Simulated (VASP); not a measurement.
AgF in VASP 6.6.1, single-point calculation

INCAR

```
ISMEAR = -1
LDAUL = 2 -1
IBRION = -1
LDAU = .TRUE.
LCHARG = .FALSE.
ISIF = 2
LDAUJ = 0 0
LREAL = .FALSE.
LDAUU = 2.0 0
ENCUT = 520
LMAXMIX = 4
LASPH = .TRUE.
PREC = Accurate
SIGMA = 0.02
LDAUTYPE = 2
NBANDS = 16
GGA = RE
LWAVE = .FALSE.
NELM = 120
NSW = 0
EDIFF = 1E-7
```

KPOINTS

```
KPOINTS created by Atomic Simulation Environment
0
Gamma
8 8 8
0 0 0
```

POSCAR

```
Ag F
 1.0000000000000000
    -0.0534836296000000    2.6206978479999998    2.6206978479999998
     2.6206978479999998   -0.0534836296000000    2.6206978479999998
     2.6206978479999998    2.6206978479999998   -0.0534836296000000
 Ag  F
   1   1
Cartesian
 -0.0243272894109674 -0.0243272894109674 -0.0243272894109674
  1.3213053060109672  1.3213053060109672  1.3213053060109672
```

The recommended PBE PAW datasets give the neutral cell 18 valence electrons.

Command

```
mpirun -np 1 vasp_std
```

Task: Predict the outcome of this run.

Result: It converged. Results: gap between bands v and c on the k mesh 0.61 eV; least direct gap on the k mesh 0.61 eV; pressure 6.9 GPa. Band v is the last that the valence electrons fill when counted band by band, and c is the next.

OSZICAR

```
N       E                     dE             d eps       ncg     rms          rms(c)
DAV:   1     0.102594406402E+03    0.10259E+03   -0.94848E+03  2112   0.104E+03
DAV:   2    -0.337248170524E+01   -0.10597E+03   -0.98010E+02  2424   0.249E+02
DAV:   3    -0.606028571511E+01   -0.26878E+01   -0.26838E+01  2496   0.421E+01
DAV:   4    -0.607200380327E+01   -0.11718E-01   -0.11718E-01  2616   0.293E+00
DAV:   5    -0.607210120826E+01   -0.97405E-04   -0.97405E-04  2552   0.268E-01    0.712E+00
DAV:   6    -0.521085647277E+01    0.86124E+00   -0.22490E+00  2464   0.175E+01    0.403E+00
DAV:   7    -0.519575114410E+01    0.15105E-01   -0.17915E-01  2096   0.519E+00    0.263E+00
DAV:   8    -0.519550453109E+01    0.24661E-03   -0.57412E-02  2152   0.233E+00    0.401E-01
DAV:   9    -0.519476026932E+01    0.74426E-03   -0.47630E-03  2712   0.773E-01    0.861E-02
DAV:  10    -0.519578387543E+01   -0.10236E-02   -0.10533E-03  2136   0.356E-01    0.368E-02
DAV:  11    -0.519581599412E+01   -0.32119E-04   -0.80684E-05  2696   0.900E-02    0.189E-02
DAV:  12    -0.519582573514E+01   -0.97410E-05   -0.58343E-05  2152   0.829E-02    0.158E-02
DAV:  13    -0.519582153182E+01    0.42033E-05   -0.83060E-06  2872   0.413E-02    0.553E-03
DAV:  14    -0.519582153247E+01   -0.65597E-09   -0.20091E-06  2216   0.119E-02    0.122E-03
DAV:  15    -0.519582155826E+01   -0.25793E-07   -0.12618E-08  2040   0.110E-03
   1 F= -.51958216E+01 E0= -.51958216E+01  d E =-.114317E-08
```

On sound settings PBE gives a gap of 0.00 eV on its mesh and a pressure of 4.3 GPa for the intended cell.

Cost: the VASP run behind this (2 atoms in its input) took 28 s on one MPI rank of Intel Xeon Platinum 8488C. The host was shared with other jobs.
